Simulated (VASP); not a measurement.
Computed with revPBE GGA, VASP's PBE PAW potentials (set 64) (plane waves; VASP 6.6.1).

A VASP calculation is set up with these files.

**POSCAR**
```
PtTe2
1
    2.0476795695    -3.5466846568     0.0000000000
    2.0476795695     3.5466846568    -0.0000000000
   -0.0000000000    -0.0000000000     5.5534456491
Te Pt
2 1
Direct
  0.3333330000   0.6666670000   0.2463861417
  0.6666670000   0.3333330000   0.7536138583
  0.0000000000   0.0000000000   1.0000000000
```

### KPOINTS
```
k-points along high-symmetry lines
10
Line-mode
Reciprocal
  0.000000   0.000000   0.000000 ! GAMMA
  0.500000   0.000000   0.000000 ! M

  0.500000   0.000000   0.000000 ! M
  0.333333   0.333333   0.000000 ! K

  0.333333   0.333333   0.000000 ! K
  0.000000   0.000000   0.000000 ! GAMMA

  0.000000   0.000000   0.000000 ! GAMMA
  0.000000   0.000000   0.500000 ! A

  0.000000   0.000000   0.500000 ! A
  0.500000   0.000000   0.500000 ! L

  0.500000   0.000000   0.500000 ! L
  0.333333   0.333333   0.500000 ! H

  0.333333   0.333333   0.500000 ! H
  0.000000   0.000000   0.500000 ! A

  0.500000   0.000000   0.500000 ! L
  0.500000   0.000000   0.000000 ! M

  0.333333   0.333333   0.500000 ! H
  0.333333   0.333333   0.000000 ! K
```

**INCAR**
```
# general
SYSTEM  = PtTe2
PREC    = Accurate
ENCUT   = 520   # plane-wave cut-off (eV)
LREAL   = F   # projection in real space or not
LASPH   = T   # aspherical one-centre terms
ICHARG  = 11   # fixed density

# electronic loop
EDIFF   = 1E-7   # SCF stop (eV)
NELM    = 100   # most electronic steps
ALGO    = Normal   # blocked Davidson
LMAXMIX = 6

# smearing
ISMEAR  = 0
SIGMA   = 0.05

# functional
GGA     = RE   # revPBE

# output
LWAVE   = F
LCHARG  = F
LORBIT  = 11   # lm-projected
```

POTCAR, in this order: Te Pt (PBE.64 set). Program: vasp_std. Read from the step before: CHGCAR.

The resulting files:

OSZICAR:
```
       N       E                     dE             d eps       ncg     rms          rms(c)
DAV:   1     0.111515150883E+03    0.11152E+03   -0.93033E+03  2700   0.123E+03
DAV:   2    -0.739127196598E+01   -0.11891E+03   -0.11615E+03  3470   0.213E+02
DAV:   3    -0.119866290407E+02   -0.45954E+01   -0.45286E+01  3316   0.447E+01
DAV:   4    -0.120543690194E+02   -0.67740E-01   -0.67723E-01  3877   0.576E+00
DAV:   5    -0.120550480390E+02   -0.67902E-03   -0.67900E-03  3456   0.472E-01
DAV:   6    -0.120550780373E+02   -0.29998E-04   -0.29998E-04  4050   0.693E-02
DAV:   7    -0.120550785912E+02   -0.55396E-06   -0.55525E-06  3349   0.643E-03
DAV:   8    -0.120550786210E+02   -0.29750E-07   -0.29204E-07  2878   0.113E-03
   1 F= -.12055079E+02 E0= -.12054522E+02  d E =-.111377E-02
```

File OUTCAR:
```
 val. band max:        7.4408924970   @ k =   0.3889   0.2222   0.0000

 cond. band min:       7.4536632184   @ k =   0.1481   0.1481   0.0000



 k-point     1 :       0.0000    0.0000    0.0000
  band No.  band energies     occupation
      1      -5.9438      2.00000
      2      -3.2121      2.00000
      3       1.3057      2.00000
      4       2.0914      2.00000
      5       2.0915      2.00000
      6       3.9186      2.00000
      7       3.9186      2.00000
      8       4.9413      2.00000
      9       7.0064      2.00000
     10       7.0064      2.00000
     11       8.5383      0.00000
     12       8.7062      0.00000
     13       8.7062      0.00000
     14      10.6359      0.00000
     15      11.3856      0.00000

 k-point     2 :       0.0556    0.0000    0.0000
  band No.  band energies     occupation
      1      -5.9127      2.00000
      2      -3.2233      2.00000
      3       1.3407      2.00000
      4       2.1085      2.00000
      5       2.1086      2.00000
      6       3.8931      2.00000
      7       3.9028      2.00000
      8       4.9068      2.00000
      9       6.7889      2.00000
     10       6.9338      2.00000
     11       8.3124      0.00000
     12       8.7442      0.00000
     13       8.7668      0.00000
     14      10.8968      0.00000
     15      11.5719      0.00000

 k-point     3 :       0.1111    0.0000    0.0000
  band No.  band energies     occupation
      1      -5.8203      2.00000
      2      -3.2562      2.00000
      3       1.4440      2.00000
      4       2.1584      2.00000
      5       2.1602      2.00000
      6       3.8069      2.00000
      7       3.8604      2.00000
      8       4.7942      2.00000
      9       6.3105      2.00000
     10       6.7340      2.00000
     11       7.8765      0.00000
     12       8.8301      0.00000
     13       8.8467      0.00000
     14      11.4027      0.00000
     15      11.9304      0.00000

...
```

The density is held fixed in this step, so its total energy and stress have no physical meaning. Unless said otherwise, spin-orbit coupling is left out, though it shifts the bands of the heavy elements here.

The compound is PtTe2 in the 1T layered structure. It was relaxed first, which changed the volume by +10 %.
